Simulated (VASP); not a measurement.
Output of a VASP run:

OSZICAR:
```
       N       E                     dE             d eps       ncg     rms          rms(c)
DAV:   1     0.784175604165E+02    0.78418E+02   -0.79976E+03  2524   0.158E+03
DAV:   2    -0.193771546842E+02   -0.97795E+02   -0.86756E+02  2634   0.295E+02
DAV:   3    -0.250733051456E+02   -0.56962E+01   -0.55735E+01  2699   0.809E+01
DAV:   4    -0.251362013242E+02   -0.62896E-01   -0.62851E-01  2723   0.840E+00
DAV:   5    -0.251378338562E+02   -0.16325E-02   -0.16325E-02  2688   0.134E+00    0.153E+01
DAV:   6    -0.202494177669E+02    0.48884E+01   -0.25685E+01  2559   0.104E+02    0.194E+01
DAV:   7    -0.198503347124E+02    0.39908E+00   -0.43428E+00  2847   0.642E+01    0.832E+00
DAV:   8    -0.200965397963E+02   -0.24621E+00   -0.40470E-01  3025   0.104E+01    0.497E+00
DAV:   9    -0.201119595661E+02   -0.15420E-01   -0.54977E-02  3615   0.589E+00    0.848E-01
DAV:  10    -0.201088175470E+02    0.31420E-02   -0.35466E-02  2722   0.320E+00    0.518E-01
DAV:  11    -0.201106906003E+02   -0.18731E-02   -0.79156E-03  2755   0.168E+00    0.138E-01
DAV:  12    -0.201107895597E+02   -0.98959E-04   -0.23639E-04  2864   0.284E-01    0.287E-02
DAV:  13    -0.201108126005E+02   -0.23041E-04   -0.27375E-05  2571   0.805E-02    0.151E-02
DAV:  14    -0.201108138952E+02   -0.12947E-05   -0.42901E-06  2599   0.403E-02    0.418E-03
DAV:  15    -0.201108159404E+02   -0.20452E-05   -0.10788E-06  1700   0.196E-02    0.169E-03
DAV:  16    -0.201108156964E+02    0.24404E-06   -0.11478E-07  1252   0.716E-03
   1 F= -.20110816E+02 E0= -.20110816E+02  d E =-.201108E+02  mag=     2.0000
       N       E                     dE             d eps       ncg     rms          rms(c)
DAV:   1    -0.201125462809E+02   -0.17303E-02   -0.28936E-02  2574   0.318E+00    0.313E-01
DAV:   2    -0.201108908020E+02    0.16555E-02   -0.41586E-03  2829   0.152E+00    0.190E-01
DAV:   3    -0.201108068383E+02    0.83964E-04   -0.19127E-04  2470   0.171E-01    0.128E-01
DAV:   4    -0.201108253406E+02   -0.18502E-04   -0.20725E-05  2502   0.524E-02    0.397E-02
DAV:   5    -0.201108143897E+02    0.10951E-04   -0.32124E-06  2394   0.565E-02    0.146E-02
DAV:   6    -0.201108171407E+02   -0.27510E-05   -0.49296E-06  2558   0.338E-02    0.423E-03
DAV:   7    -0.201108151951E+02    0.19456E-05   -0.44773E-07  1237   0.140E-02    0.285E-03
DAV:   8    -0.201108155971E+02   -0.40204E-06   -0.16125E-07  1227   0.624E-03
   2 F= -.20110816E+02 E0= -.20110816E+02  d E =0.992316E-07  mag=     2.0000
       N       E                     dE             d eps       ncg     rms          rms(c)
DAV:   1    -0.201113116313E+02   -0.49644E-03   -0.77955E-03  2574   0.165E+00    0.163E-01
DAV:   2    -0.201108651304E+02    0.44650E-03   -0.11265E-03  2829   0.784E-01    0.982E-02
DAV:   3    -0.201108674529E+02   -0.23225E-05   -0.51554E-05  2444   0.876E-02    0.663E-02
DAV:   4    -0.201108604751E+02    0.69777E-05   -0.54541E-06  2494   0.268E-02    0.206E-02
DAV:   5    -0.201108569592E+02    0.35159E-05   -0.76003E-07  1727   0.290E-02    0.739E-03
DAV:   6    -0.201108548096E+02    0.21496E-05   -0.14230E-06  1222   0.188E-02    0.252E-03
DAV:   7    -0.201108556900E+02   -0.88036E-06   -0.19156E-07  1222   0.756E-03
   3 F= -.20110856E+02 E0= -.20110856E+02  d E =-.399936E-04  mag=     2.0000
```

OUTCAR:
```
------------------------ aborting loop because EDIFF is reached ----------------------------------------
  FORCE on cell =-STRESS in cart. coord.  units (eV):
  Direction    XX          YY          ZZ          XY          YZ          ZX
  --------------------------------------------------------------------------------------
  Total        0.0043764      0.0043764      0.0043764      0.0000000      0.0000000     -0.0000000
  in kB        0.3816204      0.3816204      0.3816204      0.0000000      0.0000000     -0.0000000
  external PRESSURE =       0.3816204 kB  Pullay stress =       0.0000000 kB
  volume of cell :       18.37
      direct lattice vectors                 reciprocal lattice vectors
    -0.000000000  2.094375094  2.094375094    -0.238734695  0.238734695  0.238734695
     2.094375094  0.000000000  2.094375094     0.238734695 -0.238734695  0.238734695
     2.094375094  2.094375094  0.000000000     0.238734695  0.238734695 -0.238734695
 POSITION                                       TOTAL-FORCE (eV/Angst)
 -----------------------------------------------------------------------------------
      0.00000      0.00000      0.00000         0.000000      0.000000      0.000000
      2.09438      2.09438      2.09438        -0.000000     -0.000000     -0.000000
 -----------------------------------------------------------------------------------
    total drift:                                0.000000     -0.000000     -0.000000
  FREE ENERGIE OF THE ION-ELECTRON SYSTEM (eV)
  ---------------------------------------------------
  free  energy   TOTEN  =       -20.1108556900 eV

  energy  without entropy=      -20.1108556900  energy(sigma->0) =      -20.11085569

 total charge

# of ion       s       p       d       tot
------------------------------------------
    1        0.334   0.413   8.167   8.913
    2        1.555   3.491   0.000   5.045
--------------------------------------------------
tot          1.889   3.903   8.167  13.958

 magnetization (x)

# of ion       s       p       d       tot
------------------------------------------
    1        0.011   0.012   1.671   1.694
    2        0.028   0.248   0.000   0.276
--------------------------------------------------
tot          0.039   0.259   1.671   1.969

 reached required accuracy - stopping structural energy minimisation
```
(Selected blocks of OUTCAR.)

**POSCAR**
```
NiO
1
    0.0000000000     2.0931700000     2.0931700000
    2.0931700000     0.0000000000     2.0931700000
    2.0931700000     2.0931700000     0.0000000000
Ni O
1 1
Direct
  0.0000000000   0.0000000000   0.0000000000
  0.5000000000   0.5000000000   0.5000000000
```

Question: Write an INCAR and KPOINTS that could have produced this output.

Answer: This is not unique; one that fits is the input of the run itself, r2SCAN meta-GGA, plane waves, VASP's PBE PAW potentials (set 64).

### KPOINTS
```
Regular mesh
0
Gamma
10 10 10
0 0 0
```

### INCAR
```
# general
SYSTEM  = NiO
PREC    = Accurate
ENCUT   = 520   # plane-wave cut-off (eV)
LREAL   = F   # projection in real space or not
LASPH   = T   # aspherical one-centre terms

# electronic loop
EDIFF   = 1E-6   # SCF stop (eV)
NELM    = 100
ALGO    = Normal   # blocked Davidson
LMAXMIX = 4
LMIXTAU = T

# smearing
ISMEAR  = 0   # Gaussian
SIGMA   = 0.05   # width (eV)

# functional
METAGGA = R2SCAN

# spin
ISPIN   = 2   # spin-polarised

# ions
IBRION  = 2
NSW     = 60
ISIF    = 3   # ions, shape and volume
EDIFFG  = -0.01   # ionic stop

# output
LWAVE   = F
LCHARG  = F
LORBIT  = 10
```

POTCAR, in this order: Ni O (PBE.64 set). Program: vasp_std. The INCAR's line for the spin-polarised start is left out here.

The run has a spin-polarised start. With one Ni in the cell the result is ferromagnetic, whereas real NiO is antiferromagnetic. Other spin orders were not tried in this run.

The structure comes from a computed database's NiO entry (Fm-3m); how it stands against other phases isn't given here. This run relaxes it. Symmetry was kept, so distortions that lower it aren't found.
